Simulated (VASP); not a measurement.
VASP runs on TiSb share one base input (PBE GGA, plane waves, VASP's PBE PAW potentials (set 64)) and change the settings named in each case.

**INCAR**
```
SYSTEM = TiSb
PREC = Accurate; ENCUT = 300; LREAL = .False.
LASPH = .True.
EDIFF = 1E-6; NELM = 100; ALGO = Normal
LMAXMIX = 4
ISMEAR = 0; SIGMA = 0.272
GGA = PE
ISIF = 2
LWAVE = .False.; LCHARG = .False.
```

File KPOINTS:
```
Automatic mesh
0
Gamma
5 5 1
0 0 0
```

File POSCAR:
```
TiSb
1
    4.4694230000     0.0000000000     0.0000000000
   -2.2347110000     3.8706340000     0.0000000000
    0.0000000000     0.0000000000    14.0000000000
Ti Sb
1 1
Direct
  0.6697220000   0.3318960000   0.4994200000
  0.3302780000   0.6681040000   0.5005800000
```

POTCAR, in this order: Ti_sv Sb (PBE.64 set). Program: vasp_std.

| change | E(σ→0) (eV/atom) | largest force (eV/Å) | −TS (eV) |
|---|---|---|---|
| base run | -4.9821 | 0.401 | -0.2176 |
| GGA removed, POTCAR Ti_sv Sb (LDA.64 set) | -5.4852 | 0.376 | -0.2228 |
| GGA_COMPAT = .FALSE., LNONCOLLINEAR = .TRUE., LSORBIT = .TRUE., MAGMOM = 0.0 0.0 0.0 0.0 0.0 0.0, program vasp_ncl | -5.0169 | 0.401 | -0.2173 |
| KPOINTS 7×7×1 Γ-centred mesh | -4.9780 | 0.393 | -0.2231 |
 Energies of different potentials or functionals have different zeros.  The cell holds a wide vacuum, so values per volume refer to the whole cell. Unless said otherwise, spin-orbit coupling is left out, though it shifts the bands of the heavy elements here.

Left out are runs that ran out of time, are held back, or changed the cell or the kind of run, fixed moments of cells without a moment, rows past the twelfth, gaps on odd meshes, pressures of charged cells and columns that move by less than the noise.

The cell is a hypothetical sheet with vacuum, built from a generated structure. All runs are non-magnetic: spin polarisation is off, and the run with spin-orbit coupling starts from zero moments. With an odd number of electrons and Ti's open d shell, a magnetic state may lie lower, and it wasn't tried.
